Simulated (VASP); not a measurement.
# PbC (F-43m) in VASP: single point with LDA

Aim: the single point of PbC with LDA.

Program: VASP 6.6.1. These are calculated values, not measurements. Logs are shortened: lines on timing, memory, paths and dates and some standing lists are left out, and cuts for length are marked.

**1. The crystal as given**

It takes space group F-43m (No. 216, cubic). Conventional cell: a = 4.939 Å, b = 4.939 Å, c = 4.939 Å, α = 90.00°, β = 90.00°, γ = 90.00°. Around Pb (site symmetry -43m) lie 4 C at 2.14 Å. C (site symmetry -43m) has 4 Pb at 2.14 Å as nearest neighbours.

The cell was built by a generator and needn't be a form met in nature.

**2. Single point, LDA**

INCAR

```
SYSTEM = PbC
PREC = Accurate
ENCUT = 520
EDIFF = 1E-6
ISMEAR = 0
SIGMA = 0.1
LREAL = .FALSE.
LASPH = .TRUE.
NELM = 60
ALGO = Normal
ISIF = 2
LWAVE = .FALSE.
LCHARG = .FALSE.
NBANDS = 16
```

KPOINTS

```
Automatic mesh
0
G
  6 6 6
  0 0 0
```

POSCAR

```
PbC
1.0
    0.0000000000      2.4693300000      2.4693300000
    2.4693300000      0.0000000000      2.4693300000
    2.4693300000      2.4693300000      0.0000000000
Pb C
1 1
Direct
    0.0000000000      0.0000000000      0.0000000000
    0.2500000000      0.2500000000      0.2500000000
```

Potentials or basis: VASP PAW LDA potentials, release 64 (Pb_d, C).

On the command line:

```bash
$ cat potpaw_LDA.64/Pb_d/POTCAR potpaw_LDA.64/C/POTCAR > POTCAR
$ mpirun -np 1 vasp_std > vasp.out
```

OUTCAR:

```text
SYSTEM = PbC
   PREC = Accurate
   ENCUT = 520
   EDIFF = 1E-6
   ISMEAR = 0
   LREAL = .FALSE.
   LASPH = .TRUE.
   NELM = 60
   ISIF = 2

 ion  position               nearest neighbor table
   1  0.000  0.000  0.000-   2 2.14   2 2.14   2 2.14   2 2.14
   2  0.250  0.250  0.250-   1 2.14   1 2.14   1 2.14   1 2.14

  LATTYP: Found a face centered cubic cell.
 ALAT       =     4.9386600000

  Lattice vectors:

 A1 = (   0.0000000000,   2.4693300000,   2.4693300000)
 A2 = (   2.4693300000,   0.0000000000,   2.4693300000)
 A3 = (   2.4693300000,   2.4693300000,   0.0000000000)

Analysis of symmetry for initial positions (statically):
=====================================================================
 Subroutine PRICEL returns:
 Original cell was already a primitive cell.

 Routine SETGRP: Setting up the symmetry group for a
 face centered cubic supercell.

 Subroutine GETGRP returns: Found 24 space group operations
 (whereof 24 operations were pure point group operations)
 out of a pool of 48 trial point group operations.

The static configuration has the point symmetry T_d .

Analysis of symmetry for dynamics (positions and initial velocities):
=====================================================================
 Subroutine PRICEL returns:
 Original cell was already a primitive cell.

 Routine SETGRP: Setting up the symmetry group for a
 face centered cubic supercell.

 Subroutine GETGRP returns: Found 24 space group operations
 (whereof 24 operations were pure point group operations)
 out of a pool of 48 trial point group operations.

The dynamic configuration has the point symmetry T_d .

 Subroutine INISYM returns: Found 24 space group operations
 (whereof 24 operations are pure point group operations),
 and found     1 'primitive' translations

----------------------------------------------------------------------------------------

                                     Primitive cell

  volume of cell :      30.1139

  direct lattice vectors                    reciprocal lattice vectors
     0.000000000  2.469330000  2.469330000    -0.202484075  0.202484075  0.202484075
     2.469330000  0.000000000  2.469330000     0.202484075 -0.202484075  0.202484075
     2.469330000  2.469330000  0.000000000     0.202484075  0.202484075 -0.202484075

  length of vectors
     3.492159976  3.492159976  3.492159976     0.350712705  0.350712705  0.350712705

  position of ions in fractional coordinates (direct lattice)
     0.000000000  0.000000000  0.000000000
     0.250000000  0.250000000  0.250000000

  ion indices of the primitive-cell ions
   primitive index   ion index
                 1           1
                 2           2

----------------------------------------------------------------------------------------

 KPOINTS: Automatic mesh

Automatic generation of k-mesh.
 Grid dimensions read from file:
 generate k-points for:    6    6    6

 Generating k-lattice:

  Cartesian coordinates                     Fractional coordinates (reciprocal lattice)
    -0.033747346  0.033747346  0.033747346     0.166666667  0.000000000  0.000000000
     0.033747346 -0.033747346  0.033747346     0.000000000  0.166666667  0.000000000
     0.033747346  0.033747346 -0.033747346     0.000000000  0.000000000  0.166666667

  Length of vectors
     0.058452117  0.058452117  0.058452117

  Shift w.r.t. Gamma in fractional coordinates (k-lattice)
     0.000000000  0.000000000  0.000000000

 Subroutine IBZKPT returns following result:
 ===========================================

 Found     16 irreducible k-points:

 Following reciprocal coordinates:
            Coordinates               Weight
  0.000000  0.000000  0.000000      1.000000
  0.166667  0.000000  0.000000      8.000000
  0.333333  0.000000  0.000000      8.000000
  0.500000  0.000000  0.000000      4.000000
  0.166667  0.166667  0.000000      6.000000
  0.333333  0.166667  0.000000     24.000000
[... 8 lines left out ...]
 -0.333333  0.333333  0.166667     24.000000
 -0.333333  0.500000  0.166667     12.000000
   k-points           NKPTS =     16   k-points in BZ     NKDIM =     16   number of bands    NBANDS=     16
   number of dos      NEDOS =    301   number of ions     NIONS =      2
   total plane-waves  NPLWV =  21952
   dimension x,y,z NGX =    28 NGY =   28 NGZ =   28
   dimension x,y,z NGXF=    56 NGYF=   56 NGZF=   56
   ions per type =               1   1
   NGX,Y,Z   is equivalent  to a cutoff of  13.33, 13.33, 13.33 a.u.
   NGXF,Y,Z  is equivalent  to a cutoff of  26.66, 26.66, 26.66 a.u.
 SYSTEM =  PbC
   PREC   = accura    normal or accurate (medium, high low for compatibility)
   ISTART =      0    job   : 0-new  1-cont  2-samecut
   ICHARG =      2    charge: 1-file 2-atom 10-const
   ISPIN  =      1    spin polarized calculation?
   LNONCOLLINEAR =      F non collinear calculations
   LSORBIT =      F    spin-orbit coupling
   LASPH  =      T    aspherical Exc in radial PAW
   ENCUT  =  520.0 eV  38.22 Ry    6.18 a.u.   6.49  6.49  6.49*2*pi/ulx,y,z
   NELM   =     60;   NELMIN=  2; NELMDL= -5     # of ELM steps
   EDIFF  = 0.1E-05   stopping-criterion for ELM
   LREAL  =      F    real-space projection
   EDIFFG = 0.1E-04   stopping-criterion for IOM
   NSW    =      0    number of steps for IOM
   IBRION =     -1    ionic relax: 0-MD 1-quasi-New 2-CG
   NFREE  =      0    steps in history (QN), initial steepest desc. (CG)
   ISIF   =      2    stress and relaxation
   ISYM   =      2    0-nonsym 1-usesym 2-fastsym
   POTIM  = 0.5000    time-step for ionic-motion
   TEBEG  =    0.0;   TEEND  =   0.0 temperature during run
   PSTRESS=    0.0 pullay stress
   NELECT =      18.0000    total number of electrons
   NUPDOWN=      -1.0000    fix difference up-down
   EMIN   =  10.00;   EMAX   =-10.00  energy-range for DOS
   EFERMI =   0.00;   METHOD = LEGACY
   ISMEAR =     0;   SIGMA  =   0.10  broadening in eV -4-tet -1-fermi 0-gaus
   EFERMI_NEDOS =   21; number of points for ismear=-14 and -15
   IALGO  =     38    algorithm
   IMIX   =      4    mixing-type and parameters
     AMIX     =   0.40;   BMIX     =  1.00
     AMIX_MAG =   1.60;   BMIX_MAG =  1.00
  volume/ion in A,a.u.               =      15.06       101.61
  Fermi-wavevector in a.u.,A,eV,Ry     =   1.379039  2.606006 25.874858  1.901748
  Thomas-Fermi vector in A             =   2.504045
   LORBIT       =      0    0 simple, 1 ext, 2 COOP (PROOUT), +10 PAW based schemes
   GGA     = CA    functional components
   LHFCALC =     F    Hartree Fock is set to
   AEXX    =    0.0000 exact exchange contribution
   IVDW    =     0    specifies the selected vdW correction
   LEPSILON=     F    determine dielectric tensor
   LRPA    =     F    only Hartree local field effects (RPA)
 non-spin polarized calculation
 Gauss-broadening in eV      SIGMA  =   0.10
  energy-cutoff  :      520.00
  volume of cell :       30.11
 maximum number of plane-waves:       869
 NGX is ok and might be reduce to    28
   NGX = 13   NGY = 13   NGZ = 13

 number of electron      17.9999998 magnetization

 Free energy of the ion-electron system (eV)
  ---------------------------------------------------
  ext. energy  EPLUGINS =         0.00000000
  ---------------------------------------------------
  free energy    TOTEN  =       -11.00964416 eV

  energy without entropy =      -11.00892960  energy(sigma->0) =      -11.00928688

 E-fermi :   9.6068     XC(G=0): -11.7749

 val. band max:        9.5763732658   @ k =   0.0000   0.0000   0.0000
 cond. band min:      10.7380283060   @ k =   0.1667   0.0000   0.0000
 fundamental gap:      1.1616550402
 Fermi energy:         9.6068411428

 k-point     1 :       0.0000    0.0000    0.0000
  band No.  band energies     occupation
      1      -7.9542      2.00000
      2      -7.9542      2.00000
      3      -7.9542      2.00000
      4      -7.4824      2.00000
      5      -7.4824      2.00000
      6      -6.3352      2.00000
[... 8 lines left out ...]
     15      22.5964      0.00000
     16      22.5964      0.00000

 k-point     2 :       0.1667    0.0000    0.0000
  band No.  band energies     occupation
      1      -8.0460      2.00000
      2      -7.8994      2.00000
      3      -7.8994      2.00000
      4      -7.4824      2.00000
      5      -7.4824      2.00000
      6      -5.7512      2.00000
[... 8 lines left out ...]
     15      21.8632      0.00000
     16      21.8632      0.00000

 k-point     3 :       0.3333    0.0000    0.0000
  band No.  band energies     occupation
      1      -8.2066      2.00000
      2      -7.8337      2.00000
      3      -7.8337      2.00000
      4      -7.4324      2.00000
      5      -7.4324      2.00000
      6      -4.1141      2.00000
[... 8 lines left out ...]
     15      22.5655      0.00000
     16      22.5655      0.00000

 k-point     4 :       0.5000    0.0000    0.0000
  band No.  band energies     occupation
      1      -8.2808      2.00000
      2      -7.8258      2.00000
      3      -7.8258      2.00000
      4      -7.3789      2.00000
      5      -7.3789      2.00000
      6      -2.4057      2.00000
[... 8 lines left out ...]
     15      24.2139      0.00000
     16      24.2139      0.00000

 k-point     5 :       0.1667    0.1667    0.0000
  band No.  band energies     occupation
      1      -8.1114      2.00000
      2      -7.8401      2.00000
      3      -7.8401      2.00000
      4      -7.5531      2.00000
      5      -7.4437      2.00000
      6      -5.5739      2.00000
[... 8 lines left out ...]
     15      23.9018      0.00000
     16      24.2381      0.00000

 k-point     6 :       0.3333    0.1667    0.0000
  band No.  band energies     occupation
      1      -8.2111      2.00000
      2      -7.7810      2.00000
      3      -7.7471      2.00000
      4      -7.5781      2.00000
      5      -7.3977      2.00000
      6      -4.3064      2.00000
[... 8 lines left out ...]
     15      23.0850      0.00000
     16      24.3195      0.00000

 k-point     7 :       0.5000    0.1667    0.0000
  band No.  band energies     occupation
      1      -8.2549      2.00000
      2      -7.8035      2.00000
      3      -7.7305      2.00000
      4      -7.4903      2.00000
      5      -7.3741      2.00000
      6      -2.3478      2.00000
[... 8 lines left out ...]
     15      23.1555      0.00000
     16      24.9407      0.00000

 k-point     8 :      -0.3333    0.1667    0.0000
  band No.  band energies     occupation
      1      -8.2183      2.00000
      2      -7.8159      2.00000
      3      -7.7479      2.00000
      4      -7.4618      2.00000
      5      -7.4357      2.00000
      6      -2.9937      2.00000
[... 8 lines left out ...]
     15      22.2871      0.00000
     16      23.8342      0.00000

 k-point     9 :      -0.1667    0.1667    0.0000
  band No.  band energies     occupation
      1      -8.1305      2.00000
      2      -7.8350      2.00000
      3      -7.8292      2.00000
      4      -7.5186      2.00000
      5      -7.4496      2.00000
      6      -4.8260      2.00000
[... 8 lines left out ...]
     15      21.9297      0.00000
     16      23.0646      0.00000

 k-point    10 :       0.3333    0.3333    0.0000
  band No.  band energies     occupation
      1      -8.3349      2.00000
      2      -7.7236      2.00000
      3      -7.5925      2.00000
      4      -7.5925      2.00000
      5      -7.3654      2.00000
      6      -3.4788      2.00000
[... 8 lines left out ...]
     15      25.1010      0.00000
     16      26.4176      0.00000

 k-point    11 :       0.5000    0.3333    0.0000
  band No.  band energies     occupation
      1      -8.3474      2.00000
      2      -7.7516      2.00000
      3      -7.5555      2.00000
      4      -7.5390      2.00000
      5      -7.3552      2.00000
      6      -1.7555      2.00000
[... 8 lines left out ...]
     15      25.7933      0.00000
     16      26.4282      0.00000

 k-point    12 :      -0.3333    0.3333    0.0000
  band No.  band energies     occupation
      1      -8.2585      2.00000
      2      -7.7580      2.00000
      3      -7.5863      2.00000
      4      -7.5479      2.00000
      5      -7.4388      2.00000
      6      -1.3398      2.00000
[... 8 lines left out ...]
     15      23.9642      0.00000
     16      25.7408      0.00000

 k-point    13 :       0.5000    0.5000    0.0000
  band No.  band energies     occupation
      1      -8.4293      2.00000
      2      -7.8135      2.00000
      3      -7.4574      2.00000
      4      -7.4574      2.00000
      5      -7.3260      2.00000
      6      -0.7027      2.00000
[... 8 lines left out ...]
     15      24.9199      0.00000
     16      26.4095      0.00000

 k-point    14 :       0.5000    0.3333    0.1667
  band No.  band energies     occupation
      1      -8.2518      2.00000
      2      -7.7562      2.00000
      3      -7.6703      2.00000
      4      -7.5566      2.00000
      5      -7.3961      2.00000
      6      -2.8220      2.00000
[... 8 lines left out ...]
     15      24.0882      0.00000
     16      25.7998      0.00000

 k-point    15 :      -0.3333    0.3333    0.1667
  band No.  band energies     occupation
      1      -8.2452      2.00000
      2      -7.7783      2.00000
      3      -7.6398      2.00000
      4      -7.5073      2.00000
      5      -7.4190      2.00000
      6      -1.2980      2.00000
[... 8 lines left out ...]
     15      23.1417      0.00000
     16      26.2363      0.00000

 k-point    16 :      -0.3333    0.5000    0.1667
  band No.  band energies     occupation
      1      -8.3113      2.00000
      2      -7.7339      2.00000
      3      -7.6418      2.00000
      4      -7.4536      2.00000
      5      -7.3934      2.00000
      6      -0.3253      2.00000
[... 8 lines left out ...]
     15      24.6130      0.00000
     16      26.0038      0.00000

------------------------ aborting loop because EDIFF is reached ----------------------------------------

  FORCE on cell =-STRESS in cart. coord.  units (eV):
  Direction    XX          YY          ZZ          XY          YZ          ZX
  --------------------------------------------------------------------------------------
  -------------------------------------------------------------------------------------
  Total        5.1043840      5.1043840      5.1043840     -0.0000000     -0.0000000      0.0000000
  in kB      271.5729618    271.5729618    271.5729618     -0.0000000     -0.0000000      0.0000000
  external PRESSURE =     271.5729618 kB  Pullay stress =       0.0000000 kB

 VOLUME and BASIS-vectors are now :
 -----------------------------------------------------------------------------
  energy-cutoff  :      520.00
  volume of cell :       30.11
      direct lattice vectors                 reciprocal lattice vectors
     0.000000000  2.469330000  2.469330000    -0.202484075  0.202484075  0.202484075
     2.469330000  0.000000000  2.469330000     0.202484075 -0.202484075  0.202484075
     2.469330000  2.469330000  0.000000000     0.202484075  0.202484075 -0.202484075

 POSITION                                       TOTAL-FORCE (eV/Angst)
 -----------------------------------------------------------------------------------
      0.00000      0.00000      0.00000         0.000000      0.000000     -0.000000
      1.23466      1.23466      1.23466        -0.000000     -0.000000      0.000000
 -----------------------------------------------------------------------------------
    total drift:                                0.000000      0.000000      0.000000

  FREE ENERGIE OF THE ION-ELECTRON SYSTEM (eV)
  ---------------------------------------------------
  free  energy   TOTEN  =       -11.0096441584 eV

  energy  without entropy=      -11.0089295962  energy(sigma->0) =      -11.00928688
```

Run time: 8.1 s. Hardware: 1 thread of Intel Xeon Platinum 8488C (Sapphire Rapids), shared host; peak memory 0.14 GiB.

Results:

| Item | Value |
| --- | --- |
| Free energy | -11.0096 eV |
| Pressure | 27.2 GPa |
| Band gap on the k mesh | none (metal or under the smearing width) |

Levels at points of the mesh, in eV from the Fermi level:
```
           k point  band 5  band 6  band 7  band 8  band 9  band 10  band 11  band 12  band 13  band 14
(0.00, 0.00, 0.00)  -17.09  -15.94   -0.25   -0.03   -0.03    -0.03     6.04     6.04     6.04    10.71
(0.50, 0.00, 0.00)  -16.99  -12.01   -9.22   -1.65   -1.65     1.32     6.16     6.89     6.89     9.94
(0.50, 0.50, 0.00)  -16.93  -10.31   -9.40   -3.92   -3.92     1.46     2.78     8.48    10.78    10.78
```

Caveat: the k mesh is coarse (spacing up to 0.37 Å⁻¹), so the values aren't converged; so large a pressure means that the cell lies far from this level's equilibrium, or that cutoff or potentials fall short. Spin-orbit coupling is left out, which matters for the levels of Pb.
